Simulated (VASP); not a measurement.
# Li3SI (Pm-3m) in VASP: further runs, part 2 of 2

VASP 6.6.1. Earlier steps stand in the parts before.

### Step 3. Single point, LDA (strain trig of +0.005)

The input, INCAR:

```
SYSTEM = Li3SI
ALGO     = Normal         ! electronic algorithm
EDIFF    = 1E-7           ! SCF threshold, eV
ENCUT    = 520            ! plane-wave cutoff, eV
GGA      = CA             ! functional
ISIF     = 2              ! what is computed and relaxed
ISMEAR   = 0              ! smearing method
LASPH    = .True.         ! aspherical terms in the spheres
LCHARG   = .True.         ! write CHGCAR
LELF     = .True.         ! ELF
LREAL    = .False.        ! projectors in reciprocal space
LVHAR    = .True.       
LWAVE    = .False.        ! write WAVECAR
NBANDS   = 19             ! bands
NELM     = 100            ! most SCF steps
PREC     = Accurate       ! precision mode
SIGMA    = 0.01           ! smearing width, eV
```

The input, KPOINTS:

```
k-points
0
Gamma
  4 4 4
  0 0 0
```

The input, POSCAR:

```
Li3SI
1.0
    4.6098687129      0.0230493436      0.0230493436
    0.0230493436      4.6098687129      0.0230493436
    0.0230493436      0.0230493436      4.6098687129
I S Li
1 1 3
Direct
    0.0000000000      0.0000000000      0.0000000000
    0.5000000000      0.5000000000      0.5000000000
    0.5000000000      0.5000000000      0.0000000000
    0.5000000000      0.0000000000      0.5000000000
    0.0000000000      0.5000000000      0.5000000000
```

Potentials or basis: VASP PAW LDA potentials, release 64 (I, S, Li_sv).

Started as:

```
cat potpaw_LDA.64/I/POTCAR potpaw_LDA.64/S/POTCAR potpaw_LDA.64/Li_sv/POTCAR > POTCAR
mpirun -np 1 vasp_std > vasp.out
```

OUTCAR:

```text
SYSTEM = Li3SI
   EDIFF = 1E-7
   ENCUT = 520
   GGA = CA
   ISIF = 2
   ISMEAR = 0
   LASPH = .True.
   LREAL = .False.
   NELM = 100
   PREC = Accurate

 ion  position               nearest neighbor table
   1  0.000  0.000  0.000-
   2  0.500  0.500  0.500-   3 2.30   4 2.30   5 2.30   3 2.30   4 2.30   5 2.30
   3  0.500  0.500  0.000-   2 2.30   2 2.30
   4  0.500  0.000  0.500-   2 2.30   2 2.30
[... 477 lines left out ...]
  FORCE on cell =-STRESS in cart. coord.  units (eV):
  Direction    XX          YY          ZZ          XY          YZ          ZX
  --------------------------------------------------------------------------------------
  -------------------------------------------------------------------------------------
  Total       -0.0101812     -0.0101812     -0.0101812     -0.1102139     -0.1102139     -0.1102139
  in kB       -0.1665243     -0.1665243     -0.1665243     -1.8026605     -1.8026605     -1.8026605
  external PRESSURE =      -0.1665243 kB  Pullay stress =       0.0000000 kB

 VOLUME and BASIS-vectors are now :
 -----------------------------------------------------------------------------
  energy-cutoff  :      520.00
  volume of cell :       97.96
      direct lattice vectors                 reciprocal lattice vectors
     4.609868713  0.023049344  0.023049344     0.216936710 -0.001079287 -0.001079287
     0.023049344  4.609868713  0.023049344    -0.001079287  0.216936710 -0.001079287
     0.023049344  0.023049344  4.609868713    -0.001079287 -0.001079287  0.216936710

 POSITION                                       TOTAL-FORCE (eV/Angst)
 -----------------------------------------------------------------------------------
      0.00000      0.00000      0.00000        -0.000000     -0.000000     -0.000000
      2.32798      2.32798      2.32798        -0.000000      0.000000     -0.000000
      2.31646      2.31646      0.02305        -0.000000     -0.000000     -0.000000
      2.31646      0.02305      2.31646         0.000000     -0.000000      0.000000
      0.02305      2.31646      2.31646        -0.000000     -0.000000     -0.000000
 -----------------------------------------------------------------------------------
    total drift:                                0.000000      0.000000      0.000000

  FREE ENERGIE OF THE ION-ELECTRON SYSTEM (eV)
  ---------------------------------------------------
  free  energy   TOTEN  =       -19.1997567810 eV

  energy  without entropy=      -19.1997567810  energy(sigma->0) =      -19.19975678
```

OSZICAR:

```text
N       E                     dE             d eps       ncg     rms          rms(c)
DAV:   1     0.112927797155E+03    0.11293E+03   -0.92339E+03   494   0.110E+03
DAV:   2    -0.388527612121E+01   -0.11681E+03   -0.11297E+03   623   0.242E+02
DAV:   3    -0.198047214939E+02   -0.15919E+02   -0.15827E+02   915   0.603E+01
[... 12 lines left out ...]
DAV:  16    -0.191997582600E+02    0.76224E-05   -0.18022E-05   541   0.191E-02    0.466E-02
DAV:  17    -0.191997575983E+02    0.66170E-06   -0.87281E-07   616   0.600E-03    0.300E-02
DAV:  18    -0.191997570922E+02    0.50610E-06   -0.70029E-07   683   0.421E-03    0.185E-02
DAV:  19    -0.191997568545E+02    0.23771E-06   -0.42208E-07   602   0.319E-03    0.983E-03
DAV:  20    -0.191997567810E+02    0.73502E-07   -0.43436E-07   561   0.318E-03
   1 F= -.19199757E+02 E0= -.19199757E+02  d E =-.699567E-44
```

stdout:

```text
POSCAR found type information on POSCAR I S Li
 POSCAR found :  3 types and       5 ions
 scaLAPACK will be used
 LDA part: xc-table for (Slater(with rela. corr.)+CA(PZ))
 , standard interpolation
 POSCAR, INCAR and KPOINTS ok, starting setup
 FFT: planning ... GRIDC
 FFT: planning ... GRID_SOFT
 FFT: planning ... GRID
 WAVECAR not read
 entering main loop
```

Run time: 12 s. Hardware: 1 thread of Intel Xeon 6975P-C (Granite Rapids), shared host; peak memory 0.18 GiB.

What came out:

```yaml
Free_energy: -19.1998 eV
Band_gap_on_the_k_mesh: 3.20 eV, direct
```

Levels at points of the mesh, in eV from the valence-band top:
| k point | band 7 | band 8 | band 9 | band 10 | band 11 | band 12 | band 13 | band 14 | band 15 | band 16 |
| --- | --- | --- | --- | --- | --- | --- | --- | --- | --- | --- |
| (0.00, 0.00, 0.00) | -2.46 | -2.41 | -0.34 | -0.25 | -0.25 | 3.82 | 4.53 | 4.53 | 8.24 | 8.24 |
| (0.50, 0.00, 0.00) | -1.58 | -1.54 | -1.53 | -1.31 | -1.28 | 4.64 | 5.79 | 6.90 | 7.06 | 7.12 |
| (0.50, 0.50, 0.00) | -3.22 | -1.35 | -1.03 | -0.03 | 0.00 | 3.20 | 4.90 | 5.06 | 5.08 | 8.81 |
| (0.50, 0.50, 0.50) | -2.50 | -2.50 | -1.43 | -1.40 | -1.40 | 6.66 | 6.82 | 6.82 | 7.12 | 7.28 |

Caveat: the cutoff is under 1.25 times the usual one of these potentials, so pressure, stress and relaxed cells hold a basis-set (Pulay) error; spin-orbit coupling is left out, which moves the levels of the heavy elements. A k mesh can miss the band edges.

### Step 4. Single point, LDA

The input, INCAR:

```
SYSTEM = Li3SI
PREC = Accurate
ENCUT = 520
EDIFF = 1E-6
ISMEAR = 0
SIGMA = 0.01
LREAL = .False.
LASPH = .True.
NELM = 60
ALGO = Normal
ISIF = 2
LWAVE = .False.
LCHARG = .False.
GGA = CA
NBANDS = 19
```

The input, KPOINTS:

```
Automatic mesh
0
Gamma
  6 6 6
  0 0 0
```

POSCAR, as its differences from that of step 3:

```diff
@@ -2,5 +2,5 @@
 1.0
-    4.6098687129      0.0230493436      0.0230493436
-    0.0230493436      4.6098687129      0.0230493436
-    0.0230493436      0.0230493436      4.6098687129
+    4.6098687129      0.0000000000      0.0000000000
+    0.0000000000      4.6098687129      0.0000000000
+    0.0000000000      0.0000000000      4.6098687129
 I S Li
```

Started as:

```
cat potpaw_LDA.64/I/POTCAR potpaw_LDA.64/S/POTCAR potpaw_LDA.64/Li_sv/POTCAR > POTCAR
mpirun -np 1 vasp_std > vasp.out
```

It took 14 s on 1 thread of Intel Xeon 6975P-C (Granite Rapids), shared host; peak memory 0.19 GiB.

The run converged. Its results:

```
Free energy            : -19.2030 eV
Band gap on the k mesh : 3.22 eV, direct
```

Levels at points of the mesh, in eV from the valence-band top:
| k point | band 9 | band 10 | band 11 | band 12 | band 13 | band 14 |
| --- | --- | --- | --- | --- | --- | --- |
| (0.00, 0.00, 0.00) | -0.26 | -0.26 | -0.26 | 3.84 | 4.55 | 4.55 |
| (0.50, 0.00, 0.00) | -1.52 | -1.28 | -1.28 | 4.66 | 5.81 | 6.99 |
| (0.50, 0.50, 0.00) | -1.02 | 0.00 | 0.00 | 3.22 | 4.95 | 5.07 |
| (0.50, 0.50, 0.50) | -1.39 | -1.39 | -1.39 | 6.79 | 6.79 | 6.79 |

Caveat: the cutoff is under 1.25 times the usual one of these potentials, so pressure, stress and relaxed cells hold a basis-set (Pulay) error; spin-orbit coupling is left out, which moves the levels of the heavy elements. A k mesh can miss the band edges.

### Step 5. Overview

```tsv
cell	k mesh	gap on the mesh (eV)
strain hydro of -0.005	4 × 4 × 4	3.21
strain trig of +0.005	4 × 4 × 4	3.20
as given	6 × 6 × 6	3.22
```

Alike in all rows: task single point; level LDA; potentials or basis VASP PAW LDA potentials, release 64 (I, S, Li_sv); no spin polarisation; cutoff (eV) 520; smearing gaussian 0.01 eV.

Caveats: the cutoff is under 1.25 times the usual one of these potentials, so pressure, stress and relaxed cells hold a basis-set (Pulay) error; spin-orbit coupling is left out, which moves the levels of the heavy elements.

Absolute energies hang on the potentials; compare differences alone.
